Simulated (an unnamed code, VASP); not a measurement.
# Ni (Ni(100) film of 2 layers): VASP beside the unnamed code, part 2 of 3

One calculation is typed for both programs; each brings its own data sets. How far apart do they land? Of the first pair: The structure shown is the start of the unnamed-code relaxation below; VASP solves that cell, so the two are compared at the walk's first step.

VASP 6.6.1 and the unnamed code.

So far: Starting point; the unnamed code: relaxation, PBEsol.

## (3) VASP: single point, PBEsol, start cell, pair 1

Level of this step: PBEsol, spin-polarised from a ferromagnetic start; plane waves and PAW (Ni) (VASP).

The same cell, functional, mesh and smearing now go to VASP, with its own data sets.

Lines of VASP's logs that name or quote its potential files are left out.

INCAR reads:

```
SYSTEM = Ni
PREC = Accurate
ENCUT = 520
EDIFF = 1E-06
NELM = 200
ISMEAR = 0
SIGMA = 0.1
LREAL = .FALSE.
ALGO = Normal
GGA = PS
NBANDS = 18
ISPIN = 2
MAGMOM = 0.73 0.73
LASPH = .TRUE.
LMAXMIX = 4
LORBIT = 11
LWAVE = .FALSE.
LCHARG = .FALSE.
ISIF = 2
LDIPOL = .TRUE.
IDIPOL = 3
DIPOL = 0.5 0.5 0.234
LVHAR = .TRUE.
GGA_COMPAT = .FALSE.
NELMDL = -8
KPAR = 2
```

POSCAR reads:

```
Ni
1.0
    2.4890200000      0.0000000000      0.0000000000
    0.0000000000      2.4890200000      0.0000000000
    0.0000000000      0.0000000000     27.3200000000
Ni
2
Direct
    0.0000000000      0.0000000000      0.2013177160
    0.5000000000      0.5000000000      0.2657393851
```

KPOINTS reads:

```
Automatic mesh
0
Gamma
8 8 1
0 0 0
```

Potentials, in the order of the species: Ni (PBE family, release 64).

Launch:

```bash
> mpirun -np 2 vasp_std
```

Numbers of over 12 decimals in the logs are rounded to 6 here.

Log:

```text
[banner, memory and clock lines left out]
running    2 mpi-ranks, on    1 nodes
 distrk:  each k-point on    1 cores,    2 groups
 distr:  one band on    1 cores,    1 groups

 POSCAR found type information on POSCAR Ni
 POSCAR found :  1 types and       2 ions
|                                                                             |
|               ----> ADVICE to this user running VASP <----                  |
|                                                                             |
|     You enforced a specific xc type in the INCAR file but a different       |
|     [... a line on the potential file left out ...]
|     I HOPE YOU KNOW WHAT YOU ARE DOING!                                     |
|                                                                             |

 LDA part: xc-table for (Slater+PW92), standard interpolation
 POSCAR, INCAR and KPOINTS ok, starting setup
 FFT: planning ... GRIDC
 FFT: planning ... GRID_SOFT
 FFT: planning ... GRID
 WAVECAR not read
 entering main loop
       N       E                     dE             d eps       ncg     rms          rms(c)
DAV:   1     0.106178652634E+03    0.10618E+03   -0.74903E+03  1080   0.879E+02
DAV:   2    -0.804188750672E+01   -0.11422E+03   -0.10859E+03  1160   0.213E+02
DAV:   3    -0.119563387588E+02   -0.39145E+01   -0.38695E+01  1228   0.527E+01
DAV:   4    -0.120056331279E+02   -0.49294E-01   -0.49280E-01  1526   0.648E+00
DAV:   5    -0.120061424734E+02   -0.50935E-03   -0.50933E-03  1474   0.456E-01
DAV:   6    -0.120061555736E+02   -0.13100E-04   -0.13100E-04  1468   0.583E-02
DAV:   7    -0.120061559520E+02   -0.37841E-06   -0.37863E-06  1306   0.856E-03
DAV:   8    -0.120061559776E+02   -0.25619E-07   -0.25378E-07   896   0.203E-03    0.123E+01
DAV:   9    -0.115547164762E+02    0.45144E+00   -0.20384E+01  1320   0.683E+01    0.115E+01
DAV:  10    -0.102242970293E+02    0.13304E+01   -0.51326E+00  1328   0.299E+01    0.207E+00
DAV:  11    -0.101980056355E+02    0.26291E-01   -0.18509E-01  1228   0.319E+00    0.125E+00
DAV:  12    -0.101875782329E+02    0.10427E-01   -0.16473E-02  1420   0.139E+00    0.478E-01
DAV:  13    -0.101823894225E+02    0.51888E-02   -0.45300E-03  1262   0.806E-01    0.140E-01
DAV:  14    -0.101819333609E+02    0.45606E-03   -0.12317E-03  1156   0.209E-01    0.525E-02
[...]
DAV:  25    -0.101871082488E+02   -0.40536E-04   -0.13957E-06   970   0.247E-03    0.801E-04
DAV:  26    -0.101871300628E+02   -0.21814E-04   -0.57384E-07   956   0.144E-03    0.494E-04
DAV:  27    -0.101871439895E+02   -0.13927E-04   -0.36688E-07   928   0.104E-03    0.303E-04
DAV:  28    -0.101871550196E+02   -0.11030E-04   -0.16432E-07   918   0.785E-04    0.190E-04
DAV:  29    -0.101871606077E+02   -0.55882E-05   -0.38778E-08   934   0.400E-04    0.142E-04
DAV:  30    -0.101871641225E+02   -0.35147E-05   -0.12844E-08   928   0.242E-04    0.110E-04
DAV:  31    -0.101871668688E+02   -0.27463E-05   -0.26086E-08   938   0.258E-04    0.619E-05
DAV:  32    -0.101871676318E+02   -0.76307E-06   -0.84272E-09   932   0.172E-04
   1 F= -.10187168E+02 E0= -.10178224E+02  d E =-.178874E-01  mag=     1.4368
```

OUTCAR, selected parts (step 3):

```text
ion  position               nearest neighbor table
   1  0.000  0.000  0.201-   2 2.49   2 2.49   2 2.49   2 2.49
   2  0.500  0.500  0.266-   1 2.49   1 2.49   1 2.49   1 2.49

  LATTYP: Found a simple tetragonal cell.
 ALAT       =     2.4890200000
 C/A-ratio  =    10.9762075034

 Subroutine GETGRP returns: Found 16 space group operations
 (whereof  8 operations were pure point group operations)

The static configuration has the point symmetry C_4v.
 The point group associated with its full space group is D_4h.

 Found     15 irreducible k-points:

   k-points           NKPTS =     15   k-points in BZ     NKDIM =     15   number of bands    NBANDS=     18

   dimension x,y,z NGX =    20 NGY =   20 NGZ =  210
   dimension x,y,z NGXF=    40 NGYF=   40 NGZF=  420

   ENCUT  =  520.0 eV  38.22 Ry    6.18 a.u.   4.63  4.63 50.80*2*pi/ulx,y,z

   NELECT =      20.0000    total number of electrons

 k-points in reciprocal lattice and weights: Automatic mesh
   0.00000000  0.00000000  0.00000000       0.016
   0.12500000  0.00000000  0.00000000       0.062
   0.25000000  0.00000000  0.00000000       0.062
   0.37500000  0.00000000  0.00000000       0.062
   0.50000000  0.00000000  0.00000000       0.031
   0.12500000  0.12500000  0.00000000       0.062
   0.25000000  0.12500000  0.00000000       0.125
   0.37500000  0.12500000  0.00000000       0.125
   0.50000000  0.12500000  0.00000000       0.062
[...]
0.50000000  0.37500000  0.00000000       0.062
   0.50000000  0.50000000  0.00000000       0.016

 dipolmoment           0.000000      0.000000     -0.000001 electrons x Angstroem

 average (electrostatic) potential at core
       1 -93.9557       2 -93.9557

 E-fermi :  -3.2093

 spin component 1
 k-point     1 :       0.0000    0.0000    0.0000
  band No.  band energies     occupation
    ...
      8      -4.3383      1.00000
      9      -4.0863      1.00000
     10      -3.8126      1.00000
     11      -3.8126      1.00000
     12      -3.7313      1.00000
     13      -1.7400      0.00000
     14       1.6422      0.00000
     15       1.8106      0.00000
     16       2.1890      0.00000
     17       2.4833      0.00000
    ...

 k-point     2 :       0.1250    0.0000    0.0000
  band No.  band energies     occupation
    ...
      8      -4.2544      1.00000
      9      -4.2003      1.00000
     10      -3.8763      1.00000
     11      -3.8243      1.00000
     12      -3.7579      1.00000
     13      -1.0398      0.00000
     14       2.0083      0.00000
     15       2.1961      0.00000
     16       2.5802      0.00000
     17       2.8543      0.00000
    ...

 k-point     3 :       0.2500    0.0000    0.0000
  band No.  band energies     occupation
    ...
      7      -4.7992      1.00000
      8      -4.5540      1.00000
      9      -4.3049      1.00000
     10      -3.9858      1.00000
     11      -3.7393      1.00000
     12      -2.9884      0.00089
     13       0.4461      0.00000
     14       3.0985      0.00000
     15       3.3453      0.00000
     16       3.7422      0.00000
    ...

 k-point     4 :       0.3750    0.0000    0.0000
  band No.  band energies     occupation
    ...
      7      -4.8408      1.00000
      8      -4.8098      1.00000
      9      -4.0106      1.00000
     10      -3.7992      1.00000
     11      -3.7874      1.00000
     12      -1.6889      0.00000
     13       2.0086      0.00000
     14       2.2224      0.00000
     15       4.9826      0.00000
     16       5.1538      0.00000
    ...

 k-point     5 :       0.5000    0.0000    0.0000
  band No.  band energies     occupation
    ...
      6      -4.9198      1.00000
      7      -4.5927      1.00000
      8      -4.5927      1.00000
      9      -3.9106      1.00000
     10      -3.9106      1.00000
     11      -2.1271      0.00000
     12      -2.1271      0.00000
     13       1.5619      0.00000
     14       1.5620      0.00000
     15       5.7546      0.00000
    ...

 k-point     6 :       0.1250    0.1250    0.0000
  band No.  band energies     occupation
    ...
      8      -4.5460      1.00000
      9      -4.0763      1.00000
     10      -4.0338      1.00000
     11      -3.8569      1.00000
     12      -3.3923      0.99516
     13      -0.4683      0.00000
     14       2.3752      0.00000
     15       2.5807      0.00000
     16       2.9704      0.00000
     17       3.2261      0.00000
    ...

  Total       -3.3728408     -3.3728408     -1.8252599      0.0000000      0.0000000      0.0000000
  in kB      -31.9277970    -31.9277970    -17.2781734      0.0000000      0.0000000      0.0000000
  external PRESSURE =     -27.0445892 kB  Pullay stress =       0.0000000 kB

  energy-cutoff  :      520.00
  volume of cell :      169.25
      direct lattice vectors                 reciprocal lattice vectors
     2.489020000  0.000000000  0.000000000     0.401764550  0.000000000  0.000000000
     0.000000000  2.489020000  0.000000000     0.000000000  0.401764550  0.000000000
     0.000000000  0.000000000 27.320000000     0.000000000  0.000000000  0.036603221

 POSITION                                       TOTAL-FORCE (eV/Angst)
 -----------------------------------------------------------------------------------
      0.00000      0.00000      5.50000        -0.000000     -0.000000      1.037652
      1.24451      1.24451      7.26000         0.000000      0.000000     -1.037652
 -----------------------------------------------------------------------------------
    total drift:                               -0.000000      0.000000     -0.000217

  FREE ENERGIE OF THE ION-ELECTRON SYSTEM (eV)
  ---------------------------------------------------
  free  energy   TOTEN  =       -10.1871676318 eV

  energy  without entropy=      -10.1692801987  energy(sigma->0) =      -10.17822392

 vacuum level on the upper side and lower side of the slab         1.894         1.894

 total charge
# of ion       s       p       d       tot
------------------------------------------
    1        0.464   0.339   8.309   9.112
    2        0.464   0.339   8.309   9.112
--------------------------------------------------
tot          0.929   0.677  16.617  18.223

 magnetization (x)
# of ion       s       p       d       tot
------------------------------------------
    1       -0.007  -0.020   0.772   0.745
    2       -0.007  -0.020   0.772   0.745
--------------------------------------------------
tot         -0.013  -0.039   1.543   1.490

[... 6 further parts left out ...]
```

The run ends at a pressure of -2.70 GPa, with forces up to 1.0 eV/Å.

## (4) Comparison

Known differences besides the potentials themselves: VASP starts from the moments at which the unnamed code ended; the unnamed code cuts the interaction across the vacuum, VASP repeats the sheet with a dipole correction (LDIPOL); the data sets hold 36 valence electrons in the unnamed code (on its default PAW (the set named soft_2) files) and 20 in VASP; the cutoff is 420 eV in the unnamed code and 520 eV in VASP; the unnamed code makes its cores anew for this functional, VASP keeps those of its PBE data sets. Total energies have different zeros and are not compared.

Forces (eV/Å; atoms numbered as in POSCAR):

```
atom       unnamed x, y, z          VASP x, y, z
 Ni1   0.000, 0.000, 1.057   0.000, 0.000, 1.038
 Ni2  0.000, 0.000, -1.057  0.000, 0.000, -1.038
```

The forces differ by 11 meV/Å r.m.s., which is 1.9 % of the r.m.s. force of 0.599 eV/Å (both taken over all components). Moments aren't recorded for both runs of this pair, so they may hold unlike magnetic states. Where the cell holds vacuum, a pressure given here is an average over it and none of the material.

## (5) the unnamed code: relaxation, PBEsol

This run makes the geometry at which the two programs are then compared.

The structure compared here is the end of the unnamed-code relaxation.

This is the run of step 2 again, met here at its other cell.

## (6) VASP: single point, PBEsol, relaxed cell, pair 2

The same cell, functional, mesh and smearing now go to VASP, with its own data sets.

INCAR is that of step 3.

POSCAR reads:

```
Ni
1.0
    2.3517682709      0.0000000000      0.0000000000
    0.0000000000      2.3517682709      0.0000000000
    0.0000000000      0.0000000000     27.3200001408
Ni
2
Direct
    0.0000000000      0.0000000000      0.2022373749
    0.5000000000      0.5000000000      0.2648197237
```

KPOINTS is that of step 3.

Launch:

```bash
> mpirun -np 2 vasp_std
```

Log:

```text
[banner, memory and clock lines left out]
running    2 mpi-ranks, on    1 nodes
[...]
[... a notice as in an earlier step ...]

 LDA part: xc-table for (Slater+PW92), standard interpolation
 POSCAR, INCAR and KPOINTS ok, starting setup
[...]
entering main loop
       N       E                     dE             d eps       ncg     rms          rms(c)
DAV:   1     0.108792259869E+03    0.10879E+03   -0.76837E+03  1080   0.894E+02
DAV:   2    -0.782787610755E+01   -0.11662E+03   -0.11107E+03  1176   0.218E+02
DAV:   3    -0.122284921739E+02   -0.44006E+01   -0.43622E+01  1230   0.564E+01
DAV:   4    -0.122850887014E+02   -0.56597E-01   -0.56585E-01  1558   0.711E+00
[...]
DAV:  30    -0.104189254530E+02   -0.43885E-05   -0.16521E-08   866   0.270E-04    0.108E-04
DAV:  31    -0.104189272867E+02   -0.18337E-05   -0.17051E-08   872   0.299E-04    0.589E-05
DAV:  32    -0.104189279546E+02   -0.66792E-06   -0.36964E-09   994   0.159E-04
   1 F= -.10418928E+02 E0= -.10411607E+02  d E =-.146423E-01  mag=     1.3800
```

Parts of OUTCAR (step 6):

```text
  Total        0.0221570      0.0221570      0.0163698      0.0000000      0.0000000      0.0000000
  in kB        0.2349370      0.2349370      0.1735734      0.0000000      0.0000000      0.0000000
  external PRESSURE =       0.2144825 kB  Pullay stress =       0.0000000 kB

 POSITION                                       TOTAL-FORCE (eV/Angst)
 -----------------------------------------------------------------------------------
      0.00000      0.00000      5.52513         0.000000      0.000000     -0.011170
      1.17588      1.17588      7.23487         0.000000     -0.000000      0.011170
 -----------------------------------------------------------------------------------
    total drift:                                0.000000      0.000000      0.000095

  FREE ENERGIE OF THE ION-ELECTRON SYSTEM (eV)
  ---------------------------------------------------
  free  energy   TOTEN  =       -10.4189279546 eV

  energy  without entropy=      -10.4042856492  energy(sigma->0) =      -10.41160680

 magnetization (x)
# of ion       s       p       d       tot
------------------------------------------
    1       -0.005  -0.019   0.728   0.704
    2       -0.005  -0.019   0.728   0.704
--------------------------------------------------
tot         -0.010  -0.037   1.455   1.408

[... 1 part as in an earlier step ...]

[... 2 further parts left out ...]
[key lines of the parts left out:]
E-fermi :  -3.0967
```

The run ends at a pressure of 0.02 GPa, with forces up to 0.011 eV/Å.

## (7) Side by side

What differs besides the data sets and the points named for the pairs above, as far as they apply: the data sets hold 36 valence electrons in the unnamed code (on its default PAW (the set named soft_2) files) and 20 in VASP; site moments are counted in spheres of each program's own size. Total energies have different zeros and are not compared.

The two programs side by side:

```
          quantity  unnamed  VASP  difference
 total moment (μB)    1.38  1.38        0.00
moment on Ni1 (μB)    0.73  0.70       +0.03
moment on Ni2 (μB)    0.73  0.70       +0.03
```

The largest component of a force difference here is 11 meV/Å. Where the cell holds vacuum, a pressure given here is an average over it and none of the material.

(Continued in part 3 of 3.)

[Lines on the potential files, build, host, timing and source positions are cut from VASP's logs without a mark.]

[Logs are printed without paths, hosts, clocks, repeated set-up lines and the standing remarks that a program may print on its own settings, such as how far it seeks lower states.]

[Hosts, paths, dates, database ids (printed as entryN), source tags and the programs' standing remarks are cut or masked in the printed files.]

[VASP runs that did not converge can be left out without a line of their own.]
